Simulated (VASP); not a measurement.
Calculation: r2SCAN meta-GGA, VASP's PBE PAW potentials (set 64) (plane waves; VASP).

VASP input:

INCAR:
```
# general
SYSTEM  = SnS2
PREC    = Accurate
ENCUT   = 480
LREAL   = .False.
LASPH   = .True.

# electronic loop
EDIFF   = 1E-6
NELM    = 100
ALGO    = Normal
LMAXMIX = 4
LMIXTAU = .True.

# smearing
ISMEAR  = 0
SIGMA   = 0.05

# functional
METAGGA = R2SCAN

# ions
IBRION  = 2
NSW     = 60
ISIF    = 3
EDIFFG  = -0.02

# output
LWAVE   = .False.
LCHARG  = .False.
```

File POSCAR:
```
SnS2
1.0
  3.6707236977   0.0000000000   0.0000000000
 -1.8353618488   3.1789402531   0.0000000000
  0.0000000000   0.0000000000   6.2471170082
Sn S
1 2
Cartesian
  0.0000000000   0.0000000000   0.0000000000
 -0.0000018353   2.1192945617   1.4626377038
  1.8353636842   1.0596456914   4.7844793044
```

File KPOINTS:
```
Automatic mesh
0
Gamma
6 6 3
0 0 0
```

POTCAR, in this order: Sn_d S (PBE.64 set). Program: vasp_std.

What will the output report for the number of irreducible k-points (NKPTS), largest plane-wave count, number of space-group operations, FFT grid (NGX, NGY, NGZ)?

The number of irreducible k-points (NKPTS) is 17. The largest plane-wave count is 1763 and the number of space-group operations is 12. The FFT grid (NGX, NGY, NGZ) is 28 × 28 × 48.

The compound is SnS2 in the 1T layered structure. It was relaxed first, which changed the volume by +7 %. The start is the result of an earlier pass.
